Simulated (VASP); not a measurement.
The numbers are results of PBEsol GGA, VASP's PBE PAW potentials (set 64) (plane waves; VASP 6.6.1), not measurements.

A VASP calculation is set up with these files.

### POSCAR
```
Rh
1
   -0.0000000000     1.8858148350     1.8858148350
    1.8858148350     0.0000000000     1.8858148350
    1.8858148350     1.8858148350    -0.0000000000
Rh
1
Direct
  0.0000000000   0.0000000000   0.0000000000
```

KPOINTS:
```
Automatic mesh
0
Gamma
16 16 16
0 0 0
```

**INCAR**
```
SYSTEM = Rh
PREC = Accurate; ENCUT = 480; LREAL = .FALSE.
LASPH = .TRUE.
EDIFF = 1E-7; NELM = 100; ALGO = Normal
LMAXMIX = 4
ISMEAR = 1; SIGMA = 0.1
GGA = PS
IBRION = 2; NSW = 40; ISIF = 3
EDIFFG = -0.01; PSTRESS = 20
LWAVE = .FALSE.; LCHARG = .FALSE.
```

POTCAR, in this order: Rh_pv (PBE.64 set). Program: vasp_std.

Problem. What does the run give for the energy per atom (σ→0), pressure, band gap (on the k-mesh)?

Solution. 
```
Property                                                     Value
------------------------  ----------------------------------------
energy per atom (σ→0)                               -8.136 eV/atom
band gap (on the k-mesh)  none (metal, semimetal or under 0.01 eV)
pressure                                                  1.98 GPa
```

### OSZICAR
```
...
DAV:   5    -0.876310038116E+01   -0.12240E-03   -0.12240E-03  3698   0.426E-01    0.117E+01
DAV:   6    -0.816506864625E+01    0.59803E+00   -0.13862E+00  3313   0.175E+01    0.375E+00
DAV:   7    -0.814101962979E+01    0.24049E-01   -0.31182E-02  3712   0.230E+00    0.171E+00
DAV:   8    -0.813614987822E+01    0.48698E-02   -0.55707E-03  3274   0.122E+00    0.237E-01
DAV:   9    -0.813590739416E+01    0.24248E-03   -0.28973E-04  3646   0.285E-01    0.344E-02
DAV:  10    -0.813591339629E+01   -0.60021E-05   -0.36996E-06  3579   0.249E-02    0.431E-03
DAV:  11    -0.813591348263E+01   -0.86336E-07   -0.36129E-07  3610   0.873E-03
   1 F= -.79684784E+01 E0= -.79683909E+01  d E =-.796848E+01
```

The compound is Rh in the fcc structure. It was relaxed first under an external pressure of 2 GPa. With PSTRESS set, F and E0 in the last line of OSZICAR include the pressure–volume term; the energy in the table doesn't.
